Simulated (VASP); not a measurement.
Input for VASP

### INCAR
```
SYSTEM = TiB2
PREC = Accurate
ENCUT = 520
EDIFF = 1E-6
NELM = 100
ALGO = Normal
LREAL = .FALSE.
LASPH = .TRUE.
ISMEAR = 1
SIGMA = 0.1
GGA = PE
LMAXMIX = 4
LWAVE = .FALSE.
LCHARG = .FALSE.
ISIF = 2
IBRION = 2
NSW = 40
EDIFFG = -0.01
```

File KPOINTS:
```
Automatic mesh
0
Gamma
9 9 7
0 0 0
```

POSCAR:
```
TiB2
1
    1.5150000000    -2.6240570000     0.0000000000
    1.5150000000     2.6240570000     0.0000000000
    0.0000000000     0.0000000000     3.2300000000
Ti B
1 2
Selective dynamics
Direct
  0.0300767283   0.0491311925   0.0000000000 F F F
  0.3333330000   0.6666670000   0.5000000000 F F F
  0.6666670000   0.3333330000   0.5000000000 F F F
```

POTCAR, in this order: Ti_sv B (PBE.64 set). Program: vasp_std.

Output of the run:

standard output:
```
 POSCAR found type information on POSCAR TiB
 POSCAR found :  2 types and       3 ions
 Reading from existing POTCAR
 Reading from existing POTCAR
 LDA part: xc-table for (Slater+PW92), standard interpolation
 POSCAR, INCAR and KPOINTS ok, starting setup
 WAVECAR not read
 entering main loop
       N       E                     dE             d eps       ncg     rms          rms(c)
DAV:   1     0.122489278003E+03    0.12249E+03   -0.88430E+03  4264   0.158E+03
DAV:   2    -0.190487203693E+02   -0.14154E+03   -0.13763E+03  4314   0.396E+02
DAV:   3    -0.291508239642E+02   -0.10102E+02   -0.99849E+01  6670   0.949E+01
DAV:   4    -0.294568093597E+02   -0.30599E+00   -0.30500E+00  5241   0.158E+01
DAV:   5    -0.294676756051E+02   -0.10866E-01   -0.10866E-01  6586   0.261E+00    0.168E+01
DAV:   6    -0.242691328667E+02    0.51985E+01   -0.26543E+01  5732   0.598E+01    0.390E+00
DAV:   7    -0.243084523231E+02   -0.39319E-01   -0.19019E+00  4726   0.160E+01    0.338E+00
DAV:   8    -0.243169873097E+02   -0.85350E-02   -0.17657E-01  6234   0.394E+00    0.773E-01
DAV:   9    -0.243097286276E+02    0.72587E-02   -0.73780E-02  5942   0.364E+00    0.283E-01
DAV:  10    -0.243090205536E+02    0.70807E-03   -0.48493E-03  5376   0.967E-01    0.654E-02
DAV:  11    -0.243090462350E+02   -0.25681E-04   -0.41080E-04  6279   0.259E-01    0.607E-02
DAV:  12    -0.243090198432E+02    0.26392E-04   -0.18420E-04  5745   0.183E-01    0.103E-02
DAV:  13    -0.243090179792E+02    0.18640E-05   -0.13880E-05  5462   0.517E-02    0.215E-03
DAV:  14    -0.243090179627E+02    0.16486E-07   -0.28714E-07  2357   0.705E-03
   1 F= -.24309018E+02 E0= -.24309013E+02  d E =-.243090E+02
 curvature:   0.00 expect dE= 0.000E+00 dE for cont linesearch  0.000E+00
 trial: gam= 0.00000 g(F)=  0.000E+00 g(S)=  0.000E+00 ort = 0.000E+00 (trialstep = 0.100E+01)
 search vector abs. value=  0.100E-09
 reached required accuracy - stopping structural energy minimisation
```

**OUTCAR**
```
------------------------ aborting loop because EDIFF is reached ----------------------------------------
  FORCE on cell =-STRESS in cart. coord.  units (eV):
  Direction    XX          YY          ZZ          XY          YZ          ZX
  --------------------------------------------------------------------------------------
  Total        0.3497653      0.1795242      0.2812541      0.0853271      0.0000000      0.0000000
  in kB       21.8207120     11.1999278     17.5465185      5.3232783      0.0000000      0.0000000
  external PRESSURE =      16.8557194 kB  Pullay stress =       0.0000000 kB
  volume of cell :       25.68
      direct lattice vectors                 reciprocal lattice vectors
     1.515000000 -2.624057000  0.000000000     0.330033003 -0.190544641  0.000000000
     1.515000000  2.624057000  0.000000000     0.330033003  0.190544641  0.000000000
     0.000000000  0.000000000  3.230000000     0.000000000  0.000000000  0.309597523
 POSITION                                       TOTAL-FORCE (eV/Angst)
 -----------------------------------------------------------------------------------
      0.12000      0.05000      0.00000        -1.688470     -0.703930      0.000000
      1.51500      0.87469      1.61500         0.903214      0.412353      0.000000
      1.51500     -0.87469      1.61500         0.785256      0.291577      0.000000
 -----------------------------------------------------------------------------------
    total drift:                               -0.000067     -0.000044     -0.000000
  FREE ENERGIE OF THE ION-ELECTRON SYSTEM (eV)
  ---------------------------------------------------
  free  energy   TOTEN  =       -24.3090179627 eV

  energy  without entropy=      -24.3090042445  energy(sigma->0) =      -24.30901339

 reached required accuracy - stopping structural energy minimisation
```
(Selected blocks of OUTCAR.)

Task: Read input and log: which fault does this run have?
A) ICHARG = 11 asks for a fixed density, but there is no CHGCAR
B) ISPIN is misspelt, so the run is not spin-polarised
C) the mesh has unequal divisions along equivalent axes and breaks the lattice's symmetry
D) selective dynamics freezes every atom

Result: D, selective dynamics freezes every atom. The run ends without an error. Against the sound run, the energy per atom (σ→0) rises by 0.040 eV/atom; the pressure rises by 1.54 GPa; the largest force rises by 1.824 eV/Å.

To mend it, correct POSCAR.
### POSCAR
```
TiB2
1
    1.5150000000    -2.6240570000     0.0000000000
    1.5150000000     2.6240570000     0.0000000000
    0.0000000000     0.0000000000     3.2300000000
Ti B
1 2
Direct
  0.0300767283   0.0491311925   0.0000000000
  0.3333330000   0.6666670000   0.5000000000
  0.6666670000   0.3333330000   0.5000000000
```
The mended run (PBE GGA, plane waves, VASP's PBE PAW potentials (set 64)) converges, and its OSZICAR ends with
```
   5 F= -.24429064E+02 E0= -.24429270E+02  d E =-.512991E-03
```

The compound is TiB2 in the AlB2 type structure. The cell was not relaxed at this level, atoms are displaced from their ideal sites.
